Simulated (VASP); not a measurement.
A convergence study with VASP on RbBr (rock salt): a few settings are varied, all else stays as given below, so the limit is that of these other settings.

```
CELL_PARAMETERS angstrom
      0.00000     3.44500     3.44500
      3.44500     0.00000     3.44500
      3.44500     3.44500     0.00000
ATOMIC_POSITIONS crystal
  Rb 0.00000 0.00000 0.00000
  Br 0.50000 0.50000 0.50000
```

The numbers are results of HSE06 screened hybrid, VASP's PBE PAW potentials (set 64) (plane waves; VASP 6.6.1), not measurements. The last row used: 520 eV cut-off, 4×4×4 Γ-centred mesh, Gaussian smearing of 0.050 eV, potentials Rb_sv Br.

```
setting                           E (eV/atom)  pressure (GPa)  electronic steps
--------------------------------  -----------  --------------  ----------------
ENCUT = 300, PRECFOCK = Fast          -3.5437            0.50                22
ENCUT = 400, PRECFOCK = Fast          -3.5431      (withheld)                22
ENCUT = 520, PRECFOCK = Fast       (withheld)      (withheld)                22
ENCUT = 300, PRECFOCK = Normal        -3.5437            0.50                22
ENCUT = 400, PRECFOCK = Normal        -3.5431            0.50                22
ENCUT = 520, PRECFOCK = Normal        -3.5427            0.52                22
ENCUT = 300, PRECFOCK = Accurate      -3.5437            0.50                22
ENCUT = 400, PRECFOCK = Accurate      -3.5431            0.50                22
ENCUT = 520, PRECFOCK = Accurate      -3.5427            0.52                22
```

Question: Complete the blanks.

Answer: 
- ENCUT = 400, PRECFOCK = Fast, pressure (GPa): 0.51
- ENCUT = 520, PRECFOCK = Fast, E (eV/atom): -3.5428
- ENCUT = 520, PRECFOCK = Fast, pressure (GPa): 0.53

Left out are rungs that failed or repeat a setting and relaxations that didn't move; long series are thinned to 24 rows.

The compound is RbBr in the rock salt structure. The cell was not relaxed at this level.
